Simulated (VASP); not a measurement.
Input:

```yaml
crystal:
  lattice:
    - [0.00000, 3.02147, 3.02147]
    - [3.02147, 0.00000, 3.02147]
    - [3.02147, 3.02147, 0.00000]
  atoms:
    - { symbol: Pb, position: [0.00000, 0.00000, 0.00000] }
    - { symbol: Se, position: [0.50000, 0.50000, 0.50000] }
```

Calculation: LDA (Ceperley-Alder, Perdew-Zunger), VASP's LDA PAW potentials (set 64) (plane waves; VASP 6.6.1). Run with 480 eV cut-off, 10×10×10 Γ-centred mesh, Gaussian smearing of 0.050 eV, potentials Pb_d Se.

Unless said otherwise, spin-orbit coupling is left out, though it shifts the bands of the heavy elements here.

Each row applies one change to this cell, which was relaxed at other settings and keeps the small stress of the first row; at a fixed cut-off the stress holds a Pulay part, so it need not integrate to ΔE exactly. Stress is in GPa, positive when the cell is compressed; gaps are those on the k-mesh, and 0.00 means metallic.

```csv
change,ΔE (meV/atom),σxx,σyy,σzz,"largest shear component, with its sign (GPa)",gap (eV)
none,0.0,0.08,0.08,0.08,0.00,0.03
atom 2 (Se) moved by 0.020 Å along z,0.0,0.08,0.08,0.10,0.00,0.07
atom 2 (Se) moved by -0.020 Å along z,0.0,0.08,0.08,0.10,0.00,0.07
atom 2 (Se) moved by 0.040 Å along z,0.1,0.08,0.08,0.16,0.00,0.12
atom 2 (Se) moved by -0.040 Å along z,0.1,0.08,0.08,0.16,0.00,0.12
```

Failed runs are left out, and for metals the shear rows, which the mesh's noise covers.

The compound is PbSe in the rock salt structure.
